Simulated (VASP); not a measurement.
# InHBr₂O: screened Coulomb integrals of an active space by constrained RPA

InHBr₂O, molecule in box, 5 atoms in the cell. PBE, constrained RPA for the effective Coulomb interaction; PAW potentials O_GW, In_d_GW, Br_GW, H_GW (PBE set).

Room added around the molecule (Å): 8; Target states: HOMO-1 to LUMO+1; Empty bands asked for: 416; Cutoff of the response function (eV): 80.

## Input

INCAR.step1:
```
ENCUT = 420
PREC = Accurate
ISMEAR = -1
SIGMA = 0.02
LASPH = T
EDIFF = 1E-7
GGA = PE
ALGO = Normal
NELM = 150
LWAVE = T
LCHARG = F
```

INCAR.step2, as INCAR.step1 but for:
```
- NELM = 150
+ NELM = 40
+ NELMIN = 12
+ NBANDS = 433
+ LOPTICS = T
```

INCAR.step3:
```
ENCUT = 420
PREC = Accurate
ISMEAR = -1
SIGMA = 0.02
LASPH = T
GGA = PE
ALGO = CRPA
NBANDS = 436
ENCUTGW = 80
PRECFOCK = Fast
LOCALIZED_BASIS = BLOCH
LWAVE = F
LCHARG = F
NCRPA_BANDS = 16 17 18 19
NTARGET_STATES = 16 17 18 19
```

KPOINTS:
```
k-points
0
Gamma
  1 1 1
```

POSCAR:
```
InHBr2O
1.0
   11.5600000000      0.0000000000      0.0000000000
    0.0000000000     11.5700000000      0.0000000000
    0.0000000000      0.0000000000     10.3400000000
O In Br H
1 1 2 1
Direct
    0.4831877200      0.6215341400      0.5126015600
    0.4934126300      0.4522774400      0.5045551300
    0.6538624600      0.3541962000      0.6133559000
    0.3461375400      0.3456309400      0.3866441000
    0.5458261200      0.6543690600      0.5615667300
```

Commands (each step's output is kept before the next begins):
```
cat potpaw_PBE.64/O_GW/POTCAR potpaw_PBE.64/In_d_GW/POTCAR potpaw_PBE.64/Br_GW/POTCAR potpaw_PBE.64/H_GW/POTCAR > POTCAR
cp INCAR.step1 INCAR
mpirun -np 4 vasp_std > vasp.out
cp INCAR.step2 INCAR
mpirun -np 4 vasp_std > vasp.out
cp INCAR.step3 INCAR
mpirun -np 4 vasp_std > vasp.out
```

## Result

- Screened Coulomb integral, mean over all pairs of target states (eV): 5.46
- Bare Coulomb integral, mean over all pairs (eV): 6.56
- Screened exchange between different states, mean (eV): 0.37
- Bare exchange between different states, mean (eV): 0.69

Target levels:

| Band | Energy (eV) | Occupation |
|---|---|---|
| 16 | -6.89 | 1.00 |
| 17 | -6.83 | 1.00 |
| 18 | -2.98 | 0.00 |
| 19 | -1.62 | 0.00 |

Screened density-density integrals (eV):

| Band | 16 | 17 | 18 | 19 |
|---|---|---|---|---|
| 16 | 6.18 | 5.69 | 5.27 | 4.99 |
| 17 | 5.69 | 6.60 | 5.19 | 4.94 |
| 18 | 5.27 | 5.19 | 5.56 | 5.45 |
| 19 | 4.99 | 4.94 | 5.45 | 5.94 |

Screened exchange integrals (eV):

| Band | 16 | 17 | 18 | 19 |
|---|---|---|---|---|
| 16 | 6.18 | 1.25 | 0.22 | 0.04 |
| 17 | 1.25 | 6.60 | 0.15 | 0.04 |
| 18 | 0.22 | 0.15 | 5.56 | 0.50 |
| 19 | 0.04 | 0.04 | 0.50 | 5.94 |

Bare density-density integrals (eV):

| Band | 16 | 17 | 18 | 19 |
|---|---|---|---|---|
| 16 | 7.89 | 6.93 | 6.27 | 5.65 |
| 17 | 6.93 | 8.77 | 6.09 | 5.50 |
| 18 | 6.27 | 6.09 | 6.80 | 6.63 |
| 19 | 5.65 | 5.50 | 6.63 | 7.38 |

Limits: another level lies only 0.03 eV from the targets, so small changes of the settings can swap it in.

VASP 6.6.1 took 268 s on 4 cores (Intel Xeon Platinum 8488C (Sapphire Rapids)), a shared host.
